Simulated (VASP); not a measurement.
A convergence study with VASP on CdS (wurtzite): one setting is varied, all else stays as given below, so the limit is that of these other settings. ε∞ is the independent-particle value. The coarse Γ-centred mesh gives the small direct gap at Γ too much weight, so ε∞ itself comes out far too high for CdS; only its change with the number of bands is studied here.

```
CELL_PARAMETERS angstrom
      2.07000    -3.58534     0.00000
      2.07000     3.58534     0.00000
      0.00000     0.00000     6.72000
ATOMIC_POSITIONS crystal
  Cd 0.66667 0.33333 0.50000
  Cd 0.33333 0.66667 0.00000
  S  0.66667 0.33333 0.87700
  S  0.33333 0.66667 0.37700
```

Computed with LDA (Ceperley-Alder, Perdew-Zunger), VASP's LDA PAW potentials (set 64) (plane waves; VASP 6.6.1). The tightest run used: 550 eV cut-off, 5×5×3 Γ-centred mesh, Gaussian smearing of 0.050 eV, potentials Cd S.

### Question
The settings run are NBANDS = 19; NBANDS = 20; NBANDS = 22; NBANDS = 26; NBANDS = 34; NBANDS = 50; NBANDS = 82; NBANDS = 146. From which on does the mean ε∞ stay within 0.3  of the tightest run?

### Answer
From NBANDS = 34 on: it is off by 0.17 there and by no more than 0.3 in any finer run, while NBANDS = 26 is off by 0.41.
```tsv
setting	mean ε∞	bands	difference judged ()
NBANDS = 19	6.51	19	3.30
NBANDS = 20	7.68	20	2.13
NBANDS = 22	8.63	22	1.18
NBANDS = 26	9.41	26	0.41
NBANDS = 34	9.65	34	0.17
NBANDS = 50	9.72	50	0.10
NBANDS = 82	9.77	82	0.04
NBANDS = 146	9.82	146	0.00
```

The compound is CdS in the wurtzite structure. The cell was not relaxed at this level.
